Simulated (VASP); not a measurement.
# BiRh (Fm-3m) in VASP: notebook

Runs on BiRh. Level: PBEsol. Tasks: single point, relaxation of cell and atoms.

Program: VASP 6.6.1. These are calculated values, not measurements. Logs are shortened: lines on timing, memory, paths and dates and some standing lists are left out, and cuts for length are marked.

### Step 1. The crystal as given

Symmetry: Fm-3m, No. 225, cubic system. The conventional cell has a = 5.509 Å, b = 5.509 Å, c = 5.509 Å, α = 90.00°, β = 90.00°, γ = 90.00°. Rh (site symmetry m-3m) has 6 Bi at 2.75 Å as nearest neighbours. Around Bi (site symmetry m-3m) lie 6 Rh at 2.75 Å.

Measurements of this composition are mostly on another form, of space group No. 194.

### Step 2. Single point, PBEsol (cell relaxed at zero pressure)

The input, INCAR:

```
ALGO = Normal
EDIFF = 1E-7
ENCUT = 520
GGA = PS
ISIF = 2
ISMEAR = -1
LASPH = True
LCHARG = False
LREAL = False
LWAVE = False
NBANDS = 22
NELM = 100
PREC = Accurate
SIGMA = 0.08
```

The input, KPOINTS:

```
k-points
0
Gamma
  12 12 12
```

The input, POSCAR:

```
BiRh
1.0
    0.0000000000      2.7542823972      2.7542823972
    2.7542823972      0.0000000000      2.7542823972
    2.7542823972      2.7542823972      0.0000000000
Rh Bi
1 1
Direct
    0.0000000000      0.0000000000      0.0000000000
    0.5000000000      0.5000000000      0.5000000000
```

Potentials or basis: VASP PAW PBE potentials, release 64 (Rh_pv, Bi_d).

The run is started by

```sh
> cat potpaw_PBE.64/Rh_pv/POTCAR potpaw_PBE.64/Bi_d/POTCAR > POTCAR
> mpirun -np 1 vasp_std > vasp.out
```

OUTCAR:

```text
EDIFF = 1E-7
   ENCUT = 520
   GGA = PS
   ISIF = 2
   ISMEAR = -1
   LASPH = True
   LREAL = False
   NELM = 100
   PREC = Accurate

 ion  position               nearest neighbor table
   1  0.000  0.000  0.000-   2 2.75   2 2.75   2 2.75   2 2.75   2 2.75   2 2.75
   2  0.500  0.500  0.500-   1 2.75   1 2.75   1 2.75   1 2.75   1 2.75   1 2.75

  LATTYP: Found a face centered cubic cell.
 ALAT       =     5.5085647944

  Lattice vectors:

 A1 = (   0.0000000000,   2.7542823972,   2.7542823972)
 A2 = (   2.7542823972,   0.0000000000,   2.7542823972)
 A3 = (   2.7542823972,   2.7542823972,   0.0000000000)

Analysis of symmetry for initial positions (statically):
=====================================================================
 Subroutine PRICEL returns:
 Original cell was already a primitive cell.

 Routine SETGRP: Setting up the symmetry group for a
 face centered cubic supercell.

 Subroutine GETGRP returns: Found 48 space group operations
 (whereof 48 operations were pure point group operations)
 out of a pool of 48 trial point group operations.

The static configuration has the point symmetry O_h .

Analysis of symmetry for dynamics (positions and initial velocities):
=====================================================================
 Subroutine PRICEL returns:
 Original cell was already a primitive cell.

 Routine SETGRP: Setting up the symmetry group for a
 face centered cubic supercell.

 Subroutine GETGRP returns: Found 48 space group operations
 (whereof 48 operations were pure point group operations)
 out of a pool of 48 trial point group operations.

The dynamic configuration has the point symmetry O_h .

 Subroutine INISYM returns: Found 48 space group operations
 (whereof 48 operations are pure point group operations),
 and found     1 'primitive' translations

----------------------------------------------------------------------------------------

                                     Primitive cell

  volume of cell :      41.7884

  direct lattice vectors                    reciprocal lattice vectors
     0.000000000  2.754282397  2.754282397    -0.181535488  0.181535488  0.181535488
     2.754282397  0.000000000  2.754282397     0.181535488 -0.181535488  0.181535488
     2.754282397  2.754282397  0.000000000     0.181535488  0.181535488 -0.181535488

  length of vectors
     3.895143521  3.895143521  3.895143521     0.314428689  0.314428689  0.314428689

  position of ions in fractional coordinates (direct lattice)
     0.000000000  0.000000000  0.000000000
     0.500000000  0.500000000  0.500000000

  ion indices of the primitive-cell ions
   primitive index   ion index
                 1           1
                 2           2

----------------------------------------------------------------------------------------

 KPOINTS: k-points

Automatic generation of k-mesh.
 Grid dimensions read from file:
 generate k-points for:   12   12   12

 Generating k-lattice:

  Cartesian coordinates                     Fractional coordinates (reciprocal lattice)
    -0.015127957  0.015127957  0.015127957     0.083333333  0.000000000  0.000000000
     0.015127957 -0.015127957  0.015127957     0.000000000  0.083333333  0.000000000
     0.015127957  0.015127957 -0.015127957     0.000000000  0.000000000  0.083333333

  Length of vectors
     0.026202391  0.026202391  0.026202391

  Shift w.r.t. Gamma in fractional coordinates (k-lattice)
     0.000000000  0.000000000  0.000000000

 Subroutine IBZKPT returns following result:
 ===========================================

 Found     72 irreducible k-points:

 Following reciprocal coordinates:
            Coordinates               Weight
  0.000000  0.000000  0.000000      1.000000
  0.083333  0.000000  0.000000      8.000000
  0.166667  0.000000  0.000000      8.000000
  0.250000  0.000000  0.000000      8.000000
  0.333333  0.000000  0.000000      8.000000
  0.416667  0.000000  0.000000      8.000000
[... 16 lines left out ...]
  0.500000  0.166667  0.000000     24.000000
 -0.416667  0.166667  0.000000     24.000000
 [... further k-points ...]
   k-points           NKPTS =     72   k-points in BZ     NKDIM =     72   number of bands    NBANDS=     22
   number of dos      NEDOS =    301   number of ions     NIONS =      2
   total plane-waves  NPLWV =  27000
   dimension x,y,z NGX =    30 NGY =   30 NGZ =   30
   dimension x,y,z NGXF=    60 NGYF=   60 NGZF=   60
   ions per type =               1   1
   NGX,Y,Z   is equivalent  to a cutoff of  12.80, 12.80, 12.80 a.u.
   NGXF,Y,Z  is equivalent  to a cutoff of  25.61, 25.61, 25.61 a.u.
 SYSTEM =  unknown system
   PREC   = accura    normal or accurate (medium, high low for compatibility)
   ISTART =      0    job   : 0-new  1-cont  2-samecut
   ICHARG =      2    charge: 1-file 2-atom 10-const
   ISPIN  =      1    spin polarized calculation?
   LNONCOLLINEAR =      F non collinear calculations
   LSORBIT =      F    spin-orbit coupling
   LASPH  =      T    aspherical Exc in radial PAW
   ENCUT  =  520.0 eV  38.22 Ry    6.18 a.u.   7.24  7.24  7.24*2*pi/ulx,y,z
   NELM   =    100;   NELMIN=  2; NELMDL= -5     # of ELM steps
   EDIFF  = 0.1E-06   stopping-criterion for ELM
   LREAL  =      F    real-space projection
   EDIFFG = 0.1E-05   stopping-criterion for IOM
   NSW    =      0    number of steps for IOM
   IBRION =     -1    ionic relax: 0-MD 1-quasi-New 2-CG
   NFREE  =      0    steps in history (QN), initial steepest desc. (CG)
   ISIF   =      2    stress and relaxation
   ISYM   =      2    0-nonsym 1-usesym 2-fastsym
   POTIM  = 0.5000    time-step for ionic-motion
   TEBEG  =    0.0;   TEEND  =   0.0 temperature during run
   PSTRESS=    0.0 pullay stress
   NELECT =      30.0000    total number of electrons
   NUPDOWN=      -1.0000    fix difference up-down
   EMIN   =  10.00;   EMAX   =-10.00  energy-range for DOS
   EFERMI =   0.00;   METHOD = LEGACY
   ISMEAR =    -1;   SIGMA  =   0.08  broadening in eV -4-tet -1-fermi 0-gaus
   EFERMI_NEDOS =   21; number of points for ismear=-14 and -15
   IALGO  =     38    algorithm
   IMIX   =      4    mixing-type and parameters
     AMIX     =   0.40;   BMIX     =  1.00
     AMIX_MAG =   1.60;   BMIX_MAG =  1.00
  volume/ion in A,a.u.               =      20.89       141.00
  Fermi-wavevector in a.u.,A,eV,Ry     =   1.465874  2.770101 29.236036  2.148788
  Thomas-Fermi vector in A             =   2.581679
   LORBIT       =      0    0 simple, 1 ext, 2 COOP (PROOUT), +10 PAW based schemes
   GGA     = PS    functional components
   LHFCALC =     F    Hartree Fock is set to
   AEXX    =    0.0000 exact exchange contribution
   IVDW    =     0    specifies the selected vdW correction
   LEPSILON=     F    determine dielectric tensor
   LRPA    =     F    only Hartree local field effects (RPA)
 non-spin polarized calculation
  energy-cutoff  :      520.00
  volume of cell :       41.79
 maximum number of plane-waves:      1158
 NGX is ok and might be reduce to    30
   NGX = 15   NGY = 15   NGZ = 15

 number of electron      29.9999998 magnetization

 Free energy of the ion-electron system (eV)
  ---------------------------------------------------
  ext. energy  EPLUGINS =         0.00000000
  ---------------------------------------------------
  free energy    TOTEN  =       -12.11572737 eV

  energy without entropy =      -12.08489829  energy(sigma->0) =      -12.10031283

 E-fermi :   9.4680     XC(G=0): -11.9701

 val. band max:        9.4330830260   @ k =  -0.1667   0.2500   0.0833
 cond. band min:       9.5010292266   @ k =  -0.2500   0.3333   0.0833
 fundamental gap:      0.0679462006
 Fermi energy:         9.4680080491

 k-point     1 :       0.0000    0.0000    0.0000
  band No.  band energies     occupation
      1     -36.1840      2.00000
      2     -36.1840      2.00000
      3     -36.1840      2.00000
      4     -13.2499      2.00000
      5     -13.2499      2.00000
      6     -13.1914      2.00000
[... 14 lines left out ...]
     21      20.5793      0.00000
     22      20.5793      0.00000

 k-point     2 :       0.0833    0.0000    0.0000
  band No.  band energies     occupation
      1     -36.1848      2.00000
      2     -36.1842      2.00000
      3     -36.1842      2.00000
      4     -13.2470      2.00000
      5     -13.2470      2.00000
      6     -13.1903      2.00000
[... 14 lines left out ...]
     21      20.0941      0.00000
     22      20.0941      0.00000

 k-point     3 :       0.1667    0.0000    0.0000
  band No.  band energies     occupation
      1     -36.1872      2.00000
      2     -36.1848      2.00000
      3     -36.1848      2.00000
      4     -13.2398      2.00000
      5     -13.2398      2.00000
      6     -13.1872      2.00000
[... 14 lines left out ...]
     21      19.2506      0.00000
     22      19.6281      0.00000

 k-point     4 :       0.2500    0.0000    0.0000
  band No.  band energies     occupation
      1     -36.1905      2.00000
      2     -36.1857      2.00000
      3     -36.1857      2.00000
      4     -13.2310      2.00000
      5     -13.2310      2.00000
      6     -13.1830      2.00000
[... 14 lines left out ...]
     21      18.8362      0.00000
     22      20.0570      0.00000

 k-point     5 :       0.3333    0.0000    0.0000
  band No.  band energies     occupation
      1     -36.1937      2.00000
      2     -36.1866      2.00000
      3     -36.1866      2.00000
      4     -13.2233      2.00000
      5     -13.2233      2.00000
      6     -13.1789      2.00000
[... 417 lines left out ...]
 k-point    22 :       0.4167    0.1667    0.0000
  band No.  band energies     occupation
      1     -36.1942      2.00000
      2     -36.1879      2.00000
      3     -36.1873      2.00000
      4     -13.2258      2.00000
      5     -13.2212      2.00000
      6     -13.1854      2.00000
[... 14 lines left out ...]
     21      19.6477      0.00000
     22      21.8218      0.00000

 k-point    23 :       0.5000    0.1667    0.0000
  band No.  band energies     occupation
      1     -36.1954      2.00000
      2     -36.1886      2.00000
      3     -36.1877      2.00000
      4     -13.2261      2.00000
      5     -13.2144      2.00000
      6     -13.1753      2.00000
[... 14 lines left out ...]
     21      20.7914      0.00000
     22      21.7164      0.00000

 k-point    24 :      -0.4167    0.1667    0.0000
  band No.  band energies     occupation
      1     -36.1956      2.00000
      2     -36.1888      2.00000
      3     -36.1877      2.00000
      4     -13.2280      2.00000
      5     -13.2102      2.00000
      6     -13.1691      2.00000
[... 14 lines left out ...]
     21      21.7205      0.00000
     22      22.1163      0.00000

 [... further k-points ...]

------------------------ aborting loop because EDIFF is reached ----------------------------------------

  FORCE on cell =-STRESS in cart. coord.  units (eV):
  Direction    XX          YY          ZZ          XY          YZ          ZX
  --------------------------------------------------------------------------------------
  -------------------------------------------------------------------------------------
  Total        0.0177813      0.0177813      0.0177813     -0.0000000     -0.0000000     -0.0000000
  in kB        0.6817390      0.6817390      0.6817390     -0.0000000     -0.0000000     -0.0000000
  external PRESSURE =       0.6817390 kB  Pullay stress =       0.0000000 kB

 VOLUME and BASIS-vectors are now :
 -----------------------------------------------------------------------------
  energy-cutoff  :      520.00
  volume of cell :       41.79
      direct lattice vectors                 reciprocal lattice vectors
     0.000000000  2.754282397  2.754282397    -0.181535488  0.181535488  0.181535488
     2.754282397  0.000000000  2.754282397     0.181535488 -0.181535488  0.181535488
     2.754282397  2.754282397  0.000000000     0.181535488  0.181535488 -0.181535488

 POSITION                                       TOTAL-FORCE (eV/Angst)
 -----------------------------------------------------------------------------------
      0.00000      0.00000      0.00000         0.000000      0.000000      0.000000
      2.75428      2.75428      2.75428         0.000000      0.000000     -0.000000
 -----------------------------------------------------------------------------------
    total drift:                                0.000000      0.000000      0.000000

  FREE ENERGIE OF THE ION-ELECTRON SYSTEM (eV)
  ---------------------------------------------------
  free  energy   TOTEN  =       -12.1157273716 eV

  energy  without entropy=      -12.0848982937  energy(sigma->0) =      -12.10031283
```

Run time: 37 s. Hardware: 1 thread of Intel Xeon Platinum 8559C (Emerald Rapids), shared host; peak memory 0.21 GiB.

Results:

```
Free energy            : -12.1157 eV
Pressure               : 0.1 GPa
Band gap on the k mesh : none (metal or under the smearing width)
```

Levels at points of the mesh, in eV from the Fermi level:
| k point | band 12 | band 13 | band 14 | band 15 | band 16 | band 17 | band 18 | band 19 |
| --- | --- | --- | --- | --- | --- | --- | --- | --- |
| (0.00, 0.00, 0.00) | -2.04 | -1.83 | -1.83 | 2.19 | 2.19 | 2.19 | 5.31 | 7.62 |
| (0.50, 0.00, 0.00) | -3.66 | -1.45 | -1.45 | -0.80 | 4.53 | 5.29 | 5.29 | 7.01 |
| (0.50, 0.50, 0.00) | -1.51 | -1.11 | -1.11 | -0.85 | -0.85 | -0.09 | 2.70 | 7.64 |

Caveat: the PAW data sets were made with another functional, which shifts forces and pressure a little; spin-orbit coupling is left out, which moves the levels of the heavy elements.

### Step 3. Single point, PBEsol

The input, INCAR:

```
SYSTEM = BiRh
ALGO = Normal
EDIFF = 1E-6
ENCUT = 520
GGA = PS
ISIF = 2
ISMEAR = -1
LASPH = .TRUE.
LCHARG = .FALSE.
LREAL = .FALSE.
LWAVE = .FALSE.
NBANDS = 22
NELM = 80
PREC = Accurate
SIGMA = 0.08
```

The input, KPOINTS:

```
k-points
0
G
  12 12 12
  0 0 0
```

POSCAR is that of step 2.

Potentials or basis: VASP PAW PBE potentials, release 64 (Rh_pv, Bi_d).

The run is started by

```sh
> cat potpaw_PBE.64/Rh_pv/POTCAR potpaw_PBE.64/Bi_d/POTCAR > POTCAR
> mpirun -np 1 vasp_std > vasp.out
```

Run time: 30 s. Hardware: 1 thread of Intel Xeon Platinum 8559C (Emerald Rapids), shared host; peak memory 0.21 GiB.

The run converged. Its results:

| Property | Result |
| --- | --- |
| Free energy | -12.1157 eV |
| Pressure | 0.1 GPa |
| Band gap on the k mesh | none (metal or under the smearing width) |

Levels at points of the mesh, in eV from the Fermi level:
| k point | band 11 | band 12 | band 13 | band 14 | band 15 | band 16 | band 17 | band 18 | band 19 | band 20 |
| --- | --- | --- | --- | --- | --- | --- | --- | --- | --- | --- |
| (0.00, 0.00, 0.00) | -2.04 | -2.04 | -1.83 | -1.83 | 2.19 | 2.19 | 2.19 | 5.31 | 7.62 | 11.11 |
| (0.50, 0.00, 0.00) | -3.66 | -3.66 | -1.45 | -1.45 | -0.80 | 4.53 | 5.29 | 5.29 | 7.01 | 7.01 |
| (0.50, 0.50, 0.00) | -2.79 | -1.51 | -1.11 | -1.11 | -0.85 | -0.85 | -0.09 | 2.70 | 7.64 | 13.34 |

Caveat: the PAW data sets were made with another functional, which shifts forces and pressure a little; spin-orbit coupling is left out, which moves the levels of the heavy elements.

[end of part 1 of 2]
